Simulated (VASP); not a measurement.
```
CELL_PARAMETERS angstrom
      5.00557    -8.66990     0.00000
      5.00557     8.66990     0.00000
      0.00000     0.00000    10.98665
ATOMIC_POSITIONS crystal
  Si 0.00000 0.23485 0.16667
  Si 0.26515 0.26515 0.00000
  Si 0.23485 0.00000 0.33333
  Si 0.00000 0.23485 0.66667
  Si 0.26515 0.26515 0.50000
  Si 0.23485 0.00000 0.83333
  Si 0.00000 0.73485 0.16667
  Si 0.26515 0.76515 0.00000
  Si 0.23485 0.50000 0.33333
  Si 0.00000 0.73485 0.66667
  Si 0.26515 0.76515 0.50000
  Si 0.23485 0.50000 0.83333
  Si 0.49442 0.23055 0.17001
  Si 0.76515 0.26515 0.00000
  Si 0.73485 0.00000 0.33333
  Si 0.50000 0.23485 0.66667
  Si 0.76628 0.26398 0.50202
  Si 0.73485 0.00000 0.83333
  Si 0.50000 0.73485 0.16667
  Si 0.76515 0.76515 0.00000
  Si 0.50000 0.73485 0.66667
  Si 0.77038 0.76985 0.50035
  Si 0.73485 0.50000 0.83333
  O  0.13345 0.20675 0.10712
  O  0.29325 0.42670 0.44045
  O  0.36655 0.07330 0.22622
  O  0.42670 0.29325 0.05955
  O  0.20675 0.13345 0.39288
  O  0.07330 0.36655 0.27378
  O  0.13345 0.20675 0.60712
  O  0.29325 0.42670 0.94045
  O  0.36655 0.07330 0.72622
  O  0.42670 0.29325 0.55955
  O  0.20675 0.13345 0.89288
  O  0.07330 0.36655 0.77378
  O  0.13345 0.70675 0.10712
  O  0.29325 0.92670 0.44045
  O  0.36655 0.57330 0.22622
  O  0.42670 0.79325 0.05955
  O  0.20675 0.63345 0.39288
  O  0.07330 0.86655 0.27378
  O  0.13345 0.70675 0.60712
  O  0.29325 0.92670 0.94045
  O  0.36655 0.57330 0.72622
  O  0.42670 0.79325 0.55955
  O  0.20675 0.63345 0.89288
  O  0.07330 0.86655 0.77378
  O  0.63345 0.20675 0.10712
  O  0.79786 0.43076 0.43945
  O  0.86655 0.07330 0.22622
  O  0.92670 0.29325 0.05955
  O  0.70675 0.13345 0.39288
  O  0.56730 0.36292 0.27648
  O  0.63345 0.20675 0.60712
  O  0.79325 0.42670 0.94045
  O  0.86655 0.07330 0.72622
  O  0.92670 0.29325 0.55955
  O  0.70675 0.13345 0.89288
  O  0.57330 0.36655 0.77378
  O  0.63345 0.70675 0.10712
  O  0.79325 0.92670 0.44045
  O  0.86764 0.57890 0.22967
  O  0.92670 0.79325 0.05955
  O  0.70485 0.63101 0.39040
  O  0.57330 0.86655 0.27378
  O  0.63345 0.70675 0.60712
  O  0.79325 0.92670 0.94045
  O  0.86655 0.57330 0.72622
  O  0.92670 0.79325 0.55955
  O  0.70675 0.63345 0.89288
  O  0.57330 0.86655 0.77378
  Ge 0.73842 0.50649 0.32899
```
Cell charge +2.

All values below come from PBE GGA, VASP's PBE PAW potentials (set 64) (plane waves; VASP). Numerical set-up: PREC = Normal, LREAL = Auto, ISYM = 0, NELECT = 382.0, EDIFF = 1E-5, 400 eV cut-off, 1×1×1 Γ-centred mesh, Gaussian smearing of 0.050 eV, potentials Si O Ge.

The cell is charged, with a uniform compensating background. The supercell is sampled at Γ alone, which is coarse: total energies, pressure and levels can be off, energies of defects by several tenths of an eV.

Q: The ions are relaxed. What does this cell relax into?

A: 
```
CELL_PARAMETERS angstrom
      5.00557    -8.66990     0.00000
      5.00557     8.66990     0.00000
      0.00000     0.00000    10.98665
ATOMIC_POSITIONS crystal
  Si 0.00128 0.23812 0.16623
  Si 0.26214 0.26078 0.99902
  Si 0.23187 0.99287 0.33139
  Si 0.00268 0.23507 0.66745
  Si 0.26318 0.25902 0.49860
  Si 0.23606 0.99878 0.83197
  Si 0.99951 0.73485 0.16393
  Si 0.26741 0.76497 0.99934
  Si 0.23947 0.50009 0.33341
  Si 0.99838 0.73696 0.66482
  Si 0.26321 0.76220 0.50033
  Si 0.23929 0.50009 0.83341
  Si 0.49232 0.22823 0.16650
  Si 0.76171 0.26350 0.00193
  Si 0.73910 0.00733 0.33533
  Si 0.50084 0.23675 0.66579
  Si 0.76510 0.26534 0.50288
  Si 0.73720 0.00153 0.83476
  Si 0.50412 0.74123 0.16823
  Si 0.76407 0.76358 0.00105
  Si 0.50131 0.73957 0.66777
  Si 0.76412 0.77196 0.50041
  Si 0.73617 0.50020 0.83343
  O  0.12962 0.20635 0.10328
  O  0.29224 0.41791 0.43522
  O  0.35753 0.06452 0.22116
  O  0.42195 0.28921 0.06046
  O  0.20554 0.12434 0.39552
  O  0.08061 0.37352 0.26804
  O  0.13165 0.20405 0.60423
  O  0.29424 0.42092 0.93629
  O  0.36898 0.07828 0.72823
  O  0.42468 0.29181 0.56019
  O  0.20397 0.12633 0.89608
  O  0.08064 0.37125 0.76902
  O  0.13508 0.71284 0.10320
  O  0.29478 0.92085 0.43456
  O  0.37455 0.58225 0.23169
  O  0.42726 0.79587 0.06265
  O  0.20730 0.62682 0.39856
  O  0.06869 0.85877 0.27546
  O  0.12909 0.70784 0.60311
  O  0.29628 0.92281 0.93368
  O  0.37332 0.57938 0.73049
  O  0.42312 0.79367 0.56340
  O  0.20920 0.62876 0.89778
  O  0.07655 0.87040 0.76858
  O  0.62965 0.20781 0.10704
  O  0.80272 0.43444 0.45358
  O  0.87394 0.07963 0.23208
  O  0.92163 0.29257 0.06344
  O  0.70983 0.14115 0.39152
  O  0.55272 0.35108 0.27920
  O  0.62963 0.20328 0.60564
  O  0.79119 0.42147 0.93666
  O  0.87336 0.07726 0.73297
  O  0.92288 0.28741 0.56335
  O  0.70626 0.13008 0.89812
  O  0.57742 0.37125 0.76889
  O  0.63283 0.70852 0.10660
  O  0.79319 0.93551 0.44536
  O  0.86775 0.56575 0.21299
  O  0.92639 0.79736 0.06128
  O  0.70134 0.64866 0.38801
  O  0.58117 0.87609 0.27118
  O  0.63300 0.71140 0.60662
  O  0.79050 0.92192 0.93850
  O  0.86981 0.57909 0.73014
  O  0.92203 0.79272 0.55979
  O  0.70615 0.62898 0.89804
  O  0.57741 0.87406 0.77072
  Ge 0.73196 0.50006 0.33345
```
Cell charge +2.

Q: How much energy does the relaxation gain?

A: The energy (σ→0) changes by -30.8 meV/atom, in 49 ionic steps.

The cell is a supercell with a defect, built from SiO2 (quartz): Ge_Si, charge +2. The run is not spin-polarised, so no state with unpaired spins was tried.
